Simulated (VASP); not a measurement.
# The low-index faces of Cu

How do surface energy, work function and relaxation of Cu depend on the face?

Method: PBE; plane waves and PAW (Cu), in VASP 6.6.1.

### Step 1. The starting structure

Symmetry: Fm-3m, No. 225, cubic system. Conventional cell: a = 3.610 Å, b = 3.610 Å, c = 3.610 Å, α = 90.00°, β = 90.00°, γ = 90.00°. Cu has 12 Cu at 2.55 Å nearest.

As a file:

```xyz
1
Lattice="0.0000 1.8050 1.8050 1.8050 0.0000 1.8050 1.8050 1.8050 0.0000" Properties=species:S:1:pos:R:3 pbc="T T T"
Cu    0.0000    0.0000    0.0000
```

### Step 2. The bulk reference, job relaxation, k-mesh 18×18×18

The bulk crystal is relaxed first, so that the slabs are cut at this functional's lattice.

INCAR reads:

```
SYSTEM = Cu
PREC = Accurate
ENCUT = 430
EDIFF = 1E-06
NELM = 120
ISMEAR = 1
SIGMA = 0.15
LREAL = .FALSE.
ALGO = Normal
GGA = PE
NBANDS = 11
LASPH = .TRUE.
LORBIT = 11
LWAVE = .FALSE.
LCHARG = .FALSE.
KPAR = 4
IBRION = 2
NSW = 30
ISIF = 3
EDIFFG = -0.01
POTIM = 0.4
```

POSCAR reads:

```
Cu
1.0
    0.0000000000      1.8050000000      1.8050000000
    1.8050000000      0.0000000000      1.8050000000
    1.8050000000      1.8050000000      0.0000000000
Cu
1
Direct
    0.0000000000      0.0000000000      0.0000000000
```

KPOINTS reads:

```
Automatic mesh
0
Gamma
18 18 18
0 0 0
```

Potentials, in the order of the species: Cu (PBE family, release 64).

The run is started by

```sh
$ mpirun -np 4 vasp_std
```

The log of the run:

```text
[banner, memory and clock lines left out]
running    4 mpi-ranks, on    1 nodes
 distrk:  each k-point on    1 cores,    4 groups
 distr:  one band on    1 cores,    1 groups

 POSCAR found type information on POSCAR Cu
 POSCAR found :  1 types and       1 ions
 LDA part: xc-table for (Slater+PW92), standard interpolation
 POSCAR, INCAR and KPOINTS ok, starting setup
 FFT: planning ... GRIDC
 FFT: planning ... GRID_SOFT
 FFT: planning ... GRID
 WAVECAR not read
 entering main loop
       N       E                     dE             d eps       ncg     rms          rms(c)
DAV:   1     0.367247763392E+02    0.36725E+02   -0.49518E+03  4706   0.146E+03
DAV:   2    -0.374198689306E+01   -0.40467E+02   -0.37520E+02  4400   0.188E+02
DAV:   3    -0.462411408547E+01   -0.88213E+00   -0.87986E+00  4902   0.350E+01
DAV:   4    -0.462964165070E+01   -0.55276E-02   -0.55270E-02  4770   0.241E+00
DAV:   5    -0.462969917476E+01   -0.57524E-04   -0.57525E-04  4907   0.250E-01    0.767E+00
DAV:   6    -0.410265281194E+01    0.52705E+00   -0.15061E+01  4973   0.776E+01    0.390E+00
DAV:   7    -0.373753115269E+01    0.36512E+00   -0.23679E+00  4973   0.306E+01    0.569E-01
DAV:   8    -0.372690374750E+01    0.10627E-01   -0.48821E-03  4797   0.111E+00    0.314E-01
DAV:   9    -0.372519140096E+01    0.17123E-02   -0.11033E-02  5042   0.193E+00    0.327E-02
DAV:  10    -0.372519075525E+01    0.64571E-06   -0.61701E-05  6356   0.142E-01    0.641E-03
DAV:  11    -0.372519017852E+01    0.57674E-06   -0.36330E-07  3171   0.848E-03
   1 F= -.37251902E+01 E0= -.37252286E+01  d E =-.372519E+01
 curvature:   0.00 expect dE= 0.000E+00 dE for cont linesearch  0.000E+00
 trial: gam= 0.00000 g(F)=  0.000E+00 g(S)=  0.336E-02 ort = 0.000E+00 (trialstep = 0.100E+01)
 search vector abs. value=  0.336E-02
 bond charge predicted
       N       E                     dE             d eps       ncg     rms          rms(c)
DAV:   1    -0.381811163822E+01   -0.92921E-01   -0.15787E+00  5004   0.285E+01    0.247E+00
DAV:   2    -0.375615261675E+01    0.61959E-01   -0.12161E+00  4929   0.212E+01    0.987E-01
DAV:   3    -0.372899453133E+01    0.27158E-01   -0.20026E-01  4922   0.891E+00    0.378E-01
DAV:   4    -0.372638045586E+01    0.26141E-02   -0.55711E-03  5756   0.968E-01    0.446E-02
DAV:   5    -0.372635809311E+01    0.22363E-04   -0.18039E-04  5018   0.262E-01    0.120E-02
DAV:   6    -0.372635798024E+01    0.11286E-06   -0.45543E-06  3354   0.340E-02
   2 F= -.37263580E+01 E0= -.37264155E+01  d E =-.116780E-02
 trial-energy change:   -0.001168  1 .order   -0.001226   -0.003362    0.000911
 step:   0.7725(harm=  0.7868)  dis= 0.00000  next Energy=    -3.726462 (dE=-0.127E-02)
 bond charge predicted
       N       E                     dE             d eps       ncg     rms          rms(c)
DAV:   1    -0.373131624274E+01   -0.49581E-02   -0.81026E-02  4998   0.629E+00    0.582E-01
DAV:   2    -0.372829420164E+01    0.30220E-02   -0.70902E-02  4914   0.513E+00    0.250E-01
DAV:   3    -0.372658438956E+01    0.17098E-02   -0.11774E-02  4910   0.215E+00    0.801E-02
DAV:   4    -0.372645793924E+01    0.12645E-03   -0.14181E-04  5109   0.116E-01    0.162E-03
DAV:   5    -0.372645770929E+01    0.22995E-06   -0.13211E-06  3462   0.165E-02
   3 F= -.37264577E+01 E0= -.37265110E+01  d E =-.126753E-02
 curvature:  -0.39 expect dE=-0.496E-07 dE for cont linesearch -0.496E-07
 trial: gam=-0.00610 g(F)=  0.385E-62 g(S)=  0.127E-06 ort = 0.206E-04 (trialstep = 0.955E+00)
 search vector abs. value=  0.105E-09
 reached required accuracy - stopping structural energy minimisation
```

Wall time 18 s (4 MPI ranks of AMD EPYC 7R43, shared host); peak memory 0.42 GiB; 71 s of CPU time.

Lines that name or quote the potential files are left out of all logs, and their timing lines are given in words.

OUTCAR, selected parts (step 2):

```text
ion  position               nearest neighbor table
   1  0.000  0.000  0.000-

  LATTYP: Found a face centered cubic cell.
 ALAT       =     3.6100000000

 Subroutine GETGRP returns: Found 48 space group operations
 (whereof 48 operations were pure point group operations)

The static configuration has the point symmetry O_h .

 Found    195 irreducible k-points:

   k-points           NKPTS =    195   k-points in BZ     NKDIM =    195   number of bands    NBANDS=     11

   dimension x,y,z NGX =    18 NGY =   18 NGZ =   18
   dimension x,y,z NGXF=    36 NGYF=   36 NGZF=   36

   ENCUT  =  430.0 eV  31.60 Ry    5.62 a.u.   4.32  4.32  4.32*2*pi/ulx,y,z

   NELECT =      11.0000    total number of electrons

 k-points in reciprocal lattice and weights: Automatic mesh
   0.00000000  0.00000000  0.00000000       0.000
   0.05555556  0.00000000  0.00000000       0.001
   0.11111111  0.00000000  0.00000000       0.001
   0.16666667  0.00000000  0.00000000       0.001
   0.22222222  0.00000000  0.00000000       0.001
   0.27777778  0.00000000  0.00000000       0.001
   0.33333333  0.00000000  0.00000000       0.001
   0.38888889  0.00000000  0.00000000       0.001
   0.44444444  0.00000000  0.00000000       0.001
[...]
-0.27777778  0.44444444  0.22222222       0.004
  -0.27777778  0.50000000  0.22222222       0.002

 average (electrostatic) potential at core
       1 -63.8025

 E-fermi :   7.4235

 k-point     1 :       0.0000    0.0000    0.0000
  band No.  band energies     occupation
    ...
      2       4.4624      2.00000
      3       4.4624      2.00000
      4       4.4624      2.00000
      5       5.2711      2.00000
      6       5.2711      2.00000
      7      29.9564      0.00000
      8      32.5124      0.00000
      9      32.5124      0.00000
     10      32.5124      0.00000
     11      34.9979      0.00000

 k-point     2 :       0.0556    0.0000    0.0000
  band No.  band energies     occupation
    ...
      2       4.4390      2.00000
      3       4.4835      2.00000
      4       4.4835      2.00000
      5       5.2627      2.00000
      6       5.2627      2.00000
      7      29.2949      0.00000
      8      31.1723      0.00000
      9      32.1475      0.00000
     10      32.1475      0.00000
     11      35.5226      0.00000

 k-point     3 :       0.1111    0.0000    0.0000
  band No.  band energies     occupation
    ...
      2       4.3754      2.00000
      3       4.5384      2.00000
      4       4.5384      2.00000
      5       5.2460      2.00000
      6       5.2460      2.00000
      7      26.8479      0.00000
      8      30.6182      0.00000
      9      31.4803      0.00000
     10      31.4803      0.00000
     11      36.6181      0.00000

  Total        0.0010456      0.0010456      0.0010456      0.0000000      0.0000000      0.0000000
  in kB        0.1402881      0.1402881      0.1402881      0.0000000      0.0000000      0.0000000
  external PRESSURE =       0.1402881 kB  Pullay stress =       0.0000000 kB

  energy-cutoff  :      430.00
  volume of cell :       11.94
      direct lattice vectors                 reciprocal lattice vectors
     0.000000000  1.814171065  1.814171065    -0.275607968  0.275607968  0.275607968
     1.814171065  0.000000000  1.814171065     0.275607968 -0.275607968  0.275607968
     1.814171065  1.814171065 -0.000000000     0.275607968  0.275607968 -0.275607968

 POSITION                                       TOTAL-FORCE (eV/Angst)
 -----------------------------------------------------------------------------------
      0.00000      0.00000      0.00000        -0.000000      0.000000     -0.000000
 -----------------------------------------------------------------------------------
    total drift:                                0.000000     -0.000000      0.000000

  FREE ENERGIE OF THE ION-ELECTRON SYSTEM (eV)
  ---------------------------------------------------
  free  energy   TOTEN  =        -3.7264577093 eV

  energy  without entropy=       -3.7266175784  energy(sigma->0) =       -3.72651100

 reached required accuracy - stopping structural energy minimisation

 total charge
# of ion       s       p       d       tot
------------------------------------------
    1        0.445   0.373   9.174   9.991

[... 3 further parts left out ...]
```

CONTCAR:

```
Cu
   1.00000000000000
     0.0000000000000000    1.8141710651919720    1.8141710651919720
     1.8141710651919720    0.0000000000000000    1.8141710651919720
     1.8141710651919720    1.8141710651919720   -0.0000000000000000
  Cu
     1
Direct
     0.0000000000000000    0.0000000000000000    0.0000000000000000
```

This run has no spin polarisation. Its electron count is odd, so without a moment it is a metal by construction. The run keeps the 48 symmetry operations of its start, so it cannot find a distortion of lower symmetry.

Step by step:

| step | energy less that of the first step (eV) | largest force (eV/Å) | pressure (GPa) | volume (Å³) |
| --- | --- | --- | --- | --- |
| 1 | 0.0000 | 0.0000 | 2.32 | 11.76 |
| 2 | -0.0012 | 0.0000 | -0.62 | 12.00 |
| 3 | -0.0013 | 0.0000 | 0.01 | 11.94 |

```
conventional cell, symmetrised  before  after  change
                         a (Å)   3.610  3.628  +0.5 %
                         b (Å)   3.610  3.628  +0.5 %
                         c (Å)   3.610  3.628  +0.5 %
              volume (Å³/atom)   11.76  11.94  +1.5 %
```

Final coordinates:

```xyz
1
Lattice="0.0000 1.8142 1.8142 1.8142 0.0000 1.8142 1.8142 1.8142 0.0000" Properties=species:S:1:pos:R:3 pbc="T T T"
Cu    0.0000    0.0000    0.0000
```

This step gave:

| Quantity | Value |
| --- | --- |
| electronic cycles | 22 |
| electrons | 11 |
| free energy (TOTEN) | -3.726 eV |
| energy at zero smearing | -3.727 eV |
| Fermi energy | 7.423 eV |
| metallic | yes |

The run ended after 3 ionic steps, 0.001 eV below its first step, once forces and stress met EDIFFG = -0.01.

Energy at zero smearing: -3.72651 eV.

### Step 3. The bulk reference, job self-consistent run, k-mesh 22×22×22

INCAR reads:

```
SYSTEM = Cu
PREC = Normal
ENCUT = 330
EDIFF = 1E-06
NELM = 120
ISMEAR = 1
SIGMA = 0.15
LREAL = .FALSE.
ALGO = Fast
GGA = PE
NBANDS = 11
LASPH = .TRUE.
LORBIT = 11
LWAVE = .FALSE.
LCHARG = .FALSE.
KPAR = 4
```

POSCAR reads:

```
Cu
1.0
    0.0000000000      1.8141710652      1.8141710652
    1.8141710652      0.0000000000      1.8141710652
    1.8141710652      1.8141710652      0.0000000000
Cu
1
Direct
    0.0000000000      0.0000000000      0.0000000000
```

KPOINTS reads:

```
Automatic mesh
0
Gamma
22 22 22
0 0 0
```

The run is started by

```sh
$ mpirun -np 4 vasp_std
```

The log of the run:

```text
[... set-up lines as in an earlier step ...]
 entering main loop
       N       E                     dE             d eps       ncg     rms          rms(c)
DAV:   1     0.322640366558E+02    0.32264E+02   -0.42131E+03  7908   0.121E+03
DAV:   2    -0.395302929955E+01   -0.36217E+02   -0.33526E+02  7377   0.168E+02
DAV:   3    -0.462434189746E+01   -0.67131E+00   -0.66929E+00  8255   0.291E+01
DAV:   4    -0.462831966858E+01   -0.39778E-02   -0.39774E-02  8021   0.193E+00
DAV:   5    -0.462836081211E+01   -0.41144E-04   -0.41143E-04  8193   0.202E-01    0.763E+00
RMM:   6    -0.409038887360E+01    0.53797E+00   -0.38015E+00  8844   0.382E+01    0.443E+00
RMM:   7    -0.374815744928E+01    0.34223E+00   -0.61348E-01  8776   0.151E+01    0.999E-01
RMM:   8    -0.373728561094E+01    0.10872E-01   -0.13854E-02  8967   0.124E+00    0.288E-01
RMM:   9    -0.373582381837E+01    0.14618E-02   -0.36716E-03  9190   0.120E+00    0.227E-02
RMM:  10    -0.373588344886E+01   -0.59630E-04   -0.49523E-04  9244   0.280E-01    0.127E-02
RMM:  11    -0.373589073807E+01   -0.72892E-05   -0.66156E-05  9541   0.115E-01    0.160E-02
RMM:  12    -0.373589100210E+01   -0.26404E-06   -0.20154E-05  9567   0.650E-02    0.395E-03
RMM:  13    -0.373589154984E+01   -0.54774E-06   -0.43904E-06  7107   0.209E-02
   1 F= -.37358915E+01 E0= -.37359547E+01  d E =0.189543E-03
```

Wall time 5.8 s (4 MPI ranks); peak memory 0.36 GiB; 21 s of CPU time.

OUTCAR, selected parts (step 3):

```text
  LATTYP: Found a face centered cubic cell.
 ALAT       =     3.6283421304

The static configuration has the point symmetry O_h .

 Found    328 irreducible k-points:

   k-points           NKPTS =    328   k-points in BZ     NKDIM =    328   number of bands    NBANDS=     11

   dimension x,y,z NGX =    12 NGY =   12 NGZ =   12
   dimension x,y,z NGXF=    24 NGYF=   24 NGZF=   24

   ENCUT  =  330.0 eV  24.25 Ry    4.92 a.u.   3.80  3.80  3.80*2*pi/ulx,y,z

   NELECT =      11.0000    total number of electrons

 E-fermi :   7.4371

 k-point     1 :       0.0000    0.0000    0.0000
  band No.  band energies     occupation
    ...
      2       4.4618      2.00000
      3       4.4618      2.00000
      4       4.4618      2.00000
      5       5.2699      2.00000
      6       5.2699      2.00000
      7      29.9559      0.00000
      8      32.5094      0.00000
      9      32.5094      0.00000
     10      32.5094      0.00000
     11      34.9948      0.00000

 k-point     2 :       0.0455    0.0000    0.0000
  band No.  band energies     occupation
    ...
      2       4.4459      2.00000
      3       4.4760      2.00000
      4       4.4760      2.00000
      5       5.2641      2.00000
      6       5.2641      2.00000
      7      29.5571      0.00000
      8      31.4156      0.00000
      9      32.2506      0.00000
     10      32.2507      0.00000
     11      35.3613      0.00000

  Total        0.0706079      0.0706079      0.0706079      0.0000000      0.0000000     -0.0000000
  in kB        9.4732535      9.4732535      9.4732535      0.0000000      0.0000000     -0.0000000
  external PRESSURE =       9.4732535 kB  Pullay stress =       0.0000000 kB

  energy-cutoff  :      330.00
  volume of cell :       11.94
      direct lattice vectors                 reciprocal lattice vectors
     0.000000000  1.814171065  1.814171065    -0.275607968  0.275607968  0.275607968
     1.814171065  0.000000000  1.814171065     0.275607968 -0.275607968  0.275607968
     1.814171065  1.814171065  0.000000000     0.275607968  0.275607968 -0.275607968

 POSITION                                       TOTAL-FORCE (eV/Angst)
 -----------------------------------------------------------------------------------
      0.00000      0.00000      0.00000         0.000000      0.000000      0.000000
 -----------------------------------------------------------------------------------
    total drift:                               -0.000000     -0.000000     -0.000000

  FREE ENERGIE OF THE ION-ELECTRON SYSTEM (eV)
  ---------------------------------------------------
  free  energy   TOTEN  =        -3.7358915498 eV

  energy  without entropy=       -3.7360810930  energy(sigma->0) =       -3.73595473

 total charge
# of ion       s       p       d       tot
------------------------------------------
    1        0.444   0.374   9.169   9.987

[... 2 parts as in an earlier step ...]

[... 6 further parts left out ...]
```

This step gave:

```
electronic cycles       : 13
free energy (TOTEN)     : -3.736 eV
energy at zero smearing : -3.736 eV
Fermi energy            : 7.437 eV
```

Energy at zero smearing: -3.73595 eV.

The run ends at a pressure of 0.95 GPa.

(Part 1 of 4 ends here.)

[Lines on the potential files, build, host, timing and source positions are cut from VASP's logs without a mark.]

[Logs are printed without paths, hosts, clocks, repeated set-up lines and the standing remarks that a program may print on its own settings, such as how far it seeks lower states.]

[Hosts, paths, dates, database ids (printed as entryN), source tags and the programs' standing remarks are cut or masked in the printed files.]

[Runs that stopped without an error message from VASP are left out.]

[In band tables of VASP the shares of atoms and orbitals are scaled to a sum of 1 inside the atoms' spheres.]
